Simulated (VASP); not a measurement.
Cost and result of VASP (PAW) for the band gap of As (a7). Gaps are without spin-orbit coupling. Each level names its cell: its own relaxed one, PBE's, or the starting one. A gap is the smallest over the k-mesh and a band path; hybrids may have named points in place of the path, and GW has the mesh alone. The cost counts the self-consistent run with its band path or extra points (for GW, with the PBE run and the diagonalisation ahead of it), each on the mesh and cut-off of its row, so the ratios hold those differences too. With PBE it took about 30 core-seconds. The timings are rough (shared machines, no repeats); factors under 2 mean little. The r2SCAN relaxation ended with the layers far apart, at 28.3 Å³ per atom against 21.7 with SCAN, so its row is for an expanded cell and not for ordinary grey arsenic.

```
level                k-mesh  cut-off (eV)  band gap (eV)         cost over PBE
-----------------  --------  ------------  -------------  --------------------
PBE (own cell)     13×13×13           520           0.00             reference
LDA (own cell)     13×13×13           520           0.00  within a factor of 2
PBEsol (own cell)  13×13×13           520           0.00  within a factor of 2
SCAN (own cell)    13×13×13           520           0.00            (withheld)
r2SCAN (own cell)  10×10×10           520     (withheld)            (withheld)
```

**Question.** Complete the blanks.

**Answer.** 
- SCAN (own cell), cost over PBE: about 5 times
- r2SCAN (own cell), band gap (eV): 0.56
- r2SCAN (own cell), cost over PBE: about 10 times

Left out are levels that failed, ran on another kind of processor or have no fit band path; at most nine are shown.

The solid is As in the a7 structure. The r2SCAN gap is that of the expanded cell and doesn't show what the functional alone does to the gap.
